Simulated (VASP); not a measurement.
Here is the system:

```xyz
6
Lattice="4.9851 0.0000 0.0000 0.0000 4.9851 0.0000 0.0000 0.0000 3.4330" Properties=species:S:1:pos:R:3 pbc="T T T"
Pb     0.0000     0.0000     0.0000
Pb     2.4925     2.4925     1.7165
O      1.5307     1.5307     0.0000
O      4.0233     0.9618     1.7165
O      0.9618     4.0233     1.7165
O      3.4543     3.4543     0.0000
```

These are PBE GGA, VASP's PBE PAW potentials (set 64) (plane waves; VASP) values and carry that method's errors. Numerical set-up: 620 eV cut-off, 5×5×7 Γ-centred mesh, Gaussian smearing of 0.050 eV, potentials Pb_d O.

Energy and stress use the plane-wave basis of the starting cell, which is already compressed: its pressure is about 5 GPa.

The ions, cell shape and volume at an external pressure of 10.0 GPa are relaxed. Which structure does the run end with?

```xyz
6
Lattice="4.9080 0.0000 0.0000 0.0000 4.9080 0.0000 0.0000 0.0000 3.4276" Properties=species:S:1:pos:R:3 pbc="T T T"
Pb     0.0000     0.0000     0.0000
Pb     2.4540     2.4540     1.7138
O      1.5062     1.5062     3.4276
O      3.9602     0.9478     1.7138
O      0.9478     3.9602     1.7138
O      3.4018     3.4018     0.0000
```
Space group P4_2/mnm (136), at a tolerance of 0.03 Å.

How do energy and volume change from the first to the last step?

The energy (σ→0) changes by +20.8 meV/atom and the volume by -3.2 %, in 8 ionic steps.

The compound is PbO2 in the rutile structure. This run relaxes it under an external pressure of 10 GPa. Symmetry was kept, so distortions that lower it aren't found.
